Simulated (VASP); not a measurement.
OSZICAR of a VASP run on MnSnI3 (space group Pm-3m):

### OSZICAR
```
       N       E                     dE             d eps       ncg     rms          rms(c)
DAV:   1     0.281195082889E+03    0.28120E+03   -0.19959E+04  1464   0.129E+03
DAV:   2    -0.738242596724E+02   -0.35502E+03   -0.33874E+03  1326   0.339E+02
DAV:   3    -0.119679355150E+03   -0.45855E+02   -0.44536E+02  1488   0.122E+02
DAV:   4    -0.121862844032E+03   -0.21835E+01   -0.21668E+01  1432   0.274E+01
DAV:   5    -0.121936199170E+03   -0.73355E-01   -0.73287E-01  1722   0.542E+00    0.103E+01
DAV:   6    -0.117044012777E+03    0.48922E+01   -0.11730E+01  1408   0.248E+01    0.949E+00
DAV:   7    -0.113337570048E+03    0.37064E+01   -0.10263E+00  1272   0.728E+00    0.588E+00
DAV:   8    -0.113238614812E+03    0.98955E-01   -0.56490E-01  1266   0.481E+00    0.285E+00
DAV:   9    -0.112973116689E+03    0.26550E+00   -0.36815E-01  1296   0.459E+00    0.981E-01
DAV:  10    -0.113067388529E+03   -0.94272E-01   -0.13155E-01  1218   0.213E+00    0.515E-01
DAV:  11    -0.113079182323E+03   -0.11794E-01   -0.36269E-02  1230   0.139E+00    0.178E-01
DAV:  12    -0.113095336026E+03   -0.16154E-01   -0.16355E-02  1224   0.823E-01    0.116E-01
DAV:  13    -0.113097604327E+03   -0.22683E-02   -0.16102E-03  1350   0.238E-01    0.548E-02
DAV:  14    -0.113097708379E+03   -0.10405E-03   -0.94911E-05  1434   0.569E-02    0.377E-02
DAV:  15    -0.113097741330E+03   -0.32951E-04   -0.10487E-04  1248   0.522E-02    0.176E-02
DAV:  16    -0.113097904852E+03   -0.16352E-03   -0.37021E-05  1236   0.345E-02    0.948E-03
DAV:  17    -0.113097924405E+03   -0.19553E-04   -0.64937E-06  1118   0.168E-02    0.349E-03
DAV:  18    -0.113097935220E+03   -0.10814E-04   -0.15678E-06  1018   0.857E-03    0.166E-03
DAV:  19    -0.113097942738E+03   -0.75181E-05   -0.49645E-07   772   0.472E-03    0.125E-03
DAV:  20    -0.113097946082E+03   -0.33439E-05   -0.57965E-08   684   0.176E-03    0.757E-04
DAV:  21    -0.113097947757E+03   -0.16753E-05   -0.22606E-08   636   0.105E-03    0.358E-04
DAV:  22    -0.113097947567E+03    0.18948E-06   -0.15663E-08   636   0.929E-04
   1 F= -.11309795E+03 E0= -.11309726E+03  d E =-.113098E+03  mag=     5.9687
       N       E                     dE             d eps       ncg     rms          rms(c)
DAV:   1    -0.115637163280E+03   -0.25392E+01   -0.43166E+01  1340   0.651E+01    0.250E+01
DAV:   2    -0.119533102946E+03   -0.38959E+01   -0.88799E+01  1282   0.517E+01    0.321E+01
DAV:   3    -0.110088599773E+03    0.94445E+01   -0.33293E+01  1262   0.209E+01    0.184E+01
DAV:   4    -0.112660985149E+03   -0.25724E+01   -0.30683E+00  1248   0.799E+00    0.970E+00
DAV:   5    -0.113207276614E+03   -0.54629E+00   -0.75608E-01  1314   0.588E+00    0.270E+00
DAV:   6    -0.113110084571E+03    0.97192E-01   -0.42568E-01  1254   0.479E+00    0.226E+00
DAV:   7    -0.113161939280E+03   -0.51855E-01   -0.69735E-02  1242   0.168E+00    0.162E+00
DAV:   8    -0.113175820477E+03   -0.13881E-01   -0.37252E-02  1256   0.113E+00    0.582E-01
DAV:   9    -0.113177155677E+03   -0.13352E-02   -0.18398E-02  1304   0.821E-01    0.404E-01
DAV:  10    -0.113177613368E+03   -0.45769E-03   -0.28591E-03  1326   0.285E-01    0.355E-01
DAV:  11    -0.113177801067E+03   -0.18770E-03   -0.69939E-04  1318   0.151E-01    0.230E-01
DAV:  12    -0.113178419640E+03   -0.61857E-03   -0.78642E-04  1262   0.140E-01    0.760E-02
DAV:  13    -0.113178440425E+03   -0.20785E-04   -0.48614E-05  1344   0.388E-02    0.635E-02
DAV:  14    -0.113178356733E+03    0.83692E-04   -0.36481E-05  1262   0.392E-02    0.365E-02
DAV:  15    -0.113178497676E+03   -0.14094E-03   -0.35390E-05  1218   0.362E-02    0.190E-02
DAV:  16    -0.113178513377E+03   -0.15701E-04   -0.52295E-06   990   0.151E-02    0.186E-02
DAV:  17    -0.113178552960E+03   -0.39583E-04   -0.11491E-05  1132   0.201E-02    0.150E-02
DAV:  18    -0.113178561582E+03   -0.86219E-05   -0.27448E-06   914   0.114E-02    0.122E-02
DAV:  19    -0.113178535871E+03    0.25711E-04   -0.19567E-05  1114   0.283E-02    0.958E-03
DAV:  20    -0.113178495897E+03    0.39975E-04   -0.83339E-06  1184   0.188E-02    0.754E-03
DAV:  21    -0.113178530721E+03   -0.34824E-04   -0.12471E-05  1114   0.251E-02    0.342E-03
DAV:  22    -0.113178533057E+03   -0.23360E-05   -0.63678E-06  1018   0.159E-02    0.197E-03
DAV:  23    -0.113178535572E+03   -0.25152E-05   -0.94392E-07   834   0.627E-03    0.753E-04
DAV:  24    -0.113178535649E+03   -0.76921E-07   -0.18869E-07   734   0.318E-03
   2 F= -.11317854E+03 E0= -.11317738E+03  d E =-.805881E-01  mag=     5.9687
       N       E                     dE             d eps       ncg     rms          rms(c)
DAV:   1    -0.113267134039E+03   -0.88598E-01   -0.19729E+00  1334   0.134E+01    0.259E+00
DAV:   2    -0.113186866454E+03    0.80268E-01   -0.21914E-01  1272   0.383E+00    0.181E+00
DAV:   3    -0.113183889144E+03    0.29773E-02   -0.17464E-02  1236   0.107E+00    0.531E-01
DAV:   4    -0.113180344416E+03    0.35447E-02   -0.72532E-03  1512   0.655E-01    0.341E-01
DAV:   5    -0.113180430647E+03   -0.86230E-04   -0.29139E-03  1308   0.367E-01    0.137E-01
DAV:   6    -0.113180416189E+03    0.14458E-04   -0.38237E-04  1412   0.134E-01    0.811E-02
DAV:   7    -0.113180621761E+03   -0.20557E-03   -0.86200E-05  1300   0.590E-02    0.239E-02
DAV:   8    -0.113180585729E+03    0.36032E-04   -0.15389E-05  1096   0.227E-02    0.925E-03
DAV:   9    -0.113180575909E+03    0.98194E-05   -0.21630E-06   972   0.101E-02    0.349E-03
DAV:  10    -0.113180574741E+03    0.11683E-05   -0.63247E-07   746   0.631E-03    0.983E-04
DAV:  11    -0.113180569845E+03    0.48964E-05   -0.22836E-07   712   0.330E-03    0.712E-04
DAV:  12    -0.113180569799E+03    0.45537E-07   -0.45352E-08   600   0.158E-03
   3 F= -.11318057E+03 E0= -.11317931E+03  d E =-.826222E-01  mag=     5.9687
```

Question: Which electronic solver shows in the log?

Answer: It is blocked Davidson (ALGO = Normal, or the opening steps of other solvers). The INCAR had ALGO = Normal.

Question: How was spin treated?

Answer: Collinear spin (ISPIN = 2): the summary line carries one mag value, 5.97 μB in the cell.

Question: Can the final energy be trusted as converged?

Answer: The run converged. It stopped with EDIFF = 1E-6, NELM = 100, NSW = 60 and EDIFFG = -0.02 after 3 ionic steps (r2SCAN meta-GGA, plane waves, VASP's PBE PAW potentials (set 64)). Energy and stress use the plane-wave basis of the starting cell. The moments were started parallel, and other spin orders were not tried in this run.

The structure comes from an entry (Pm-3m) of the Crystallography Open Database that is listed as MnSnI3. Mn sits in the large twelve-fold cage of the perovskite, much too far from iodine for normal Mn–I bonds, so it probably stands in for a larger cation. Take the cell as hypothetical, not as a known compound of manganese. This run relaxes it. Symmetry was kept, so distortions that lower it aren't found. The start is the result of an earlier pass.
